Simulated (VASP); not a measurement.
# NaLi: convergence, self-consistent run

NaLi, molecule in box, 2 atoms in the cell. RevPBE; PAW potentials Li_sv, Na_pv (PBE set). VASP 6.6.1. The cell is changed on purpose: last atom moved by 0.05 Å along z.

Wanted: energy within 10 meV/atom; forces within 0.05 eV/Å.

Caution: the series after EDIFF ran at its loose choice, so their scatter is partly unfinished convergence.

POSCAR:
```
NaLi
1.0
    9.0000000000      0.0000000000      0.0000000000
    0.0000000000      9.0000000000      0.0000000000
    0.0000000000      0.0000000000     12.0000000000
Li Na
1 1
Direct
    0.5014444400      0.5023333300      0.3857500000
    0.5014444400      0.5023333300      0.6240833400
```

The series start from Plane-wave cutoff (eV): 650; Precision mode (PREC): Accurate; Electronic threshold (eV): 1e-6; Bands in all (NBANDS): 15; Aspherical gradient terms in the spheres (LASPH): yes; Projection operators (LREAL): Auto, ROPT -0.00025; Electronic algorithm: ALGO=Normal; Support grid and gradient cutoff: ADDGRID=False GGA_COMPAT=False; Use of symmetry (ISYM): defaults; Density mixing: defaults. Each series keeps the choices made before it, and each single choice may use up half of a tolerance.

## Plane-wave cutoff (eV)

| Plane-wave cutoff (eV) | Energy less reference (meV/atom) | Forces, largest deviation (eV/Å) | SCF iterations | Time (s) |
|---|---|---|---|---|
| 500 | 1 | 0.007 | 19 | 39 |
| 580 | 0 | 0.003 | 20 | 46 |
| 650 | 0 | 0.001 | 20 | 64 |
| 750 | 0 | 0.007 | 20 | 81 |
| 900 (reference) | 0 | 0.000 | 20 | 103 |

Chosen: 500, the loosest value from which every tighter one stays within half of the tolerance.

## Precision mode (PREC)

| Precision mode (PREC) | Energy less reference (meV/atom) | Forces, largest deviation (eV/Å) | SCF iterations | Time (s) |
|---|---|---|---|---|
| SingleN | -19 | 0.039 | 21 | 7.8 |
| Normal | -1 | 0.001 | 21 | 18 |
| Accurate (reference) | 0 | 0.000 | 19 | 39 |

Chosen: Normal.

## Electronic threshold (eV)

| Electronic threshold (eV) | Energy less reference (meV/atom) | Forces, largest deviation (eV/Å) | SCF iterations | Time (s) |
|---|---|---|---|---|
| 0.001 | 0 | 0.010 | 13 | 8.5 |
| 0.0001 | 0 | 0.001 | 18 | 14 |
| 1e-5 | 0 | 0.000 | 20 | 16 |
| 1e-6 | 0 | 0.000 | 21 | 18 |
| 1e-7 | 0 | 0.000 | 23 | 16 |
| 1e-8 (reference) | 0 | 0.000 | 25 | 20 |

Chosen: 0.001.

## Bands in all (NBANDS)

| Bands in all (NBANDS) | Energy less reference (meV/atom) | Forces, largest deviation (eV/Å) | SCF iterations | Time (s) |
|---|---|---|---|---|
| 6 | 0 | 0.003 | 14 | 8.9 |
| 7 | 0 | 0.002 | 15 | 10 |
| 9 | 0 | 0.000 | 14 | 10 |
| 11 | 0 | 0.001 | 14 | 11 |
| 15 | 0 | 0.010 | 13 | 8.5 |
| 25 (reference) | 0 | 0.000 | 14 | 14 |

Chosen: 6.

## Aspherical gradient terms in the spheres (LASPH)

| Aspherical gradient terms in the spheres (LASPH) | Energy less reference (meV/atom) | Forces, largest deviation (eV/Å) | SCF iterations | Time (s) |
|---|---|---|---|---|
| yes | 0 | 0.000 | 14 | 8.9 |
| no | 0 | 0.000 | 14 | 9.1 |

Chosen: yes; no other choice that stays within half of the tolerance saves 30 % of the time.

## Projection operators (LREAL)

| Projection operators (LREAL) | Energy less reference (meV/atom) | Forces, largest deviation (eV/Å) | SCF iterations | Time (s) |
|---|---|---|---|---|
| Auto, ROPT -0.005 | 5 | 0.055 | 14 | 9.6 |
| Auto, ROPT -0.002 | 4 | 0.002 | 14 | 8.9 |
| Auto, ROPT -0.001 | 0 | 0.015 | 14 | 9.4 |
| Auto, ROPT -0.0005 | 0 | 0.002 | 14 | 10 |
| Auto, ROPT -0.00025 | 0 | 0.000 | 14 | 8.9 |
| Auto, ROPT -0.0001 | 0 | 0.000 | 14 | 10 |
| False (reference) | 0 | 0.000 | 14 | 8.7 |

Chosen: Auto, ROPT -0.002.

The looser choice saves no time here (8.9 s against 8.7 s for False).

## Electronic algorithm

| Electronic algorithm | Energy less reference (meV/atom) | Forces, largest deviation (eV/Å) | SCF iterations | Time (s) |
|---|---|---|---|---|
| ALGO=Normal | 0 | 0.000 | 14 | 8.9 |
| ALGO=Fast | 1 | 0.000 | 18 | 11 |
| ALGO=VeryFast | 2 | 0.030 | 41 | 26 |
| ALGO=All ISEARCH=1 | 0 | 0.044 | 15 | 10 |
| ALGO=All ISEARCH=0 | 0 | 0.044 | 15 | 12 |
| ALGO=Damped TIME=0.4 | 0 | 0.017 | 17 | 9.1 |
| ALGO=Damped TIME=0.1 | 0 | 0.136 | 20 | 11 |

Chosen: ALGO=Normal.

All of these runs have EDIFF = 0.001, as chosen above, so part of the differences may be unfinished self-consistency or another electronic state.

## Support grid and gradient cutoff

| Support grid and gradient cutoff | Energy less reference (meV/atom) | Forces, largest deviation (eV/Å) | SCF iterations | Time (s) |
|---|---|---|---|---|
| ADDGRID=False GGA_COMPAT=False | 0 | 0.000 | 14 | 8.9 |
| ADDGRID=True GGA_COMPAT=False | 0 | 0.007 | 15 | 17 |
| ADDGRID=False GGA_COMPAT=True | 0 | 0.009 | 17 | 13 |

Chosen: ADDGRID=False GGA_COMPAT=False.

## Use of symmetry (ISYM)

| Use of symmetry (ISYM) | Energy less reference (meV/atom) | Forces, largest deviation (eV/Å) | SCF iterations | Time (s) |
|---|---|---|---|---|
| defaults | 0 | 0.000 | 14 | 8.9 |
| ISYM=1 | 0 | 0.005 | 15 | 10 |
| ISYM=0 | 0 | 0.018 | 14 | 11 |
| ISYM=-1 | 0 | 0.018 | 14 | 8.9 |

Chosen: defaults.

## Density mixing

| Density mixing | Energy less reference (meV/atom) | Forces, largest deviation (eV/Å) | SCF iterations | Time (s) |
|---|---|---|---|---|
| defaults | 0 | 0.000 | 14 | 8.9 |
| AMIN=0.01 | 0 | 0.001 | 15 | 8.7 |
| AMIX=0.2 AMIN=0.01 | 1 | 0.006 | 17 | 8.3 |
| BMIX=3.0 AMIN=0.01 | 3 | 0.006 | 25 | 15 |
| AMIX=0.1 BMIX=0.0001 | 0 | 0.023 | 12 | 6.2 |
| AMIX=0.2 | 1 | 0.008 | 13 | 6.8 |
| BMIX=2.0 | 0 | 0.002 | 17 | 9.5 |
| MIXPRE=2 | 0 | 0.011 | 15 | 7.8 |

Chosen: defaults; AMIX=0.1 BMIX=0.0001 would be accurate enough too and is faster here.

## All choices together

| Input | Energy less reference (meV/atom) | Forces, largest deviation (eV/Å) | Time (s) |
|---|---|---|---|
| the program's defaults (naive) | 4 | 0.002 | 13 |
| chosen settings | 5 | 0.011 | 8.9 |
| reference settings throughout | 0 | 0.000 | 111 |

The tolerance is met.

The naive input against the chosen one: ISMEAR left to the program instead of 0; SIGMA left to the program instead of 0.03; PREC left to the program instead of Normal; LASPH left to the program instead of yes; LREAL left to the program instead of Auto; ALGO left to the program instead of Normal; EDIFF left to the program instead of 0.001; NELM left to the program instead of 120; GGA_COMPAT left to the program instead of no.

Values of the reference run: Forces: 0, 0, -0.1444, 0, 0, 0.1444 eV/Å.

## The input

INCAR:
```
GGA = RE ; ISMEAR = 0
SIGMA = 0.03 ; LWAVE = F
LCHARG = F ; ISIF = 0
PREC = Normal ; LASPH = T
LREAL = Auto ; ALGO = Normal
EDIFF = 0.001 ; NELM = 120
GGA_COMPAT = F ; ENCUT = 500
EFERMI = MIDGAP ; NELMDL = -8
NBANDS = 6 ; ROPT = -0.002 -0.002
ADDGRID = F
```

KPOINTS:
```
k-points
0
Gamma
  1 1 1
```

Commands:
```
cat potpaw_PBE.64/Li_sv/POTCAR potpaw_PBE.64/Na_pv/POTCAR > POTCAR
mpirun -np 1 vasp_gam > vasp.out
```

The naive input happens to agree within the tolerance here, in 13 s.

The chosen input took VASP 6.6.1 8.9 s on 1 core (Intel Xeon 6975P-C (Granite Rapids)), a shared host.
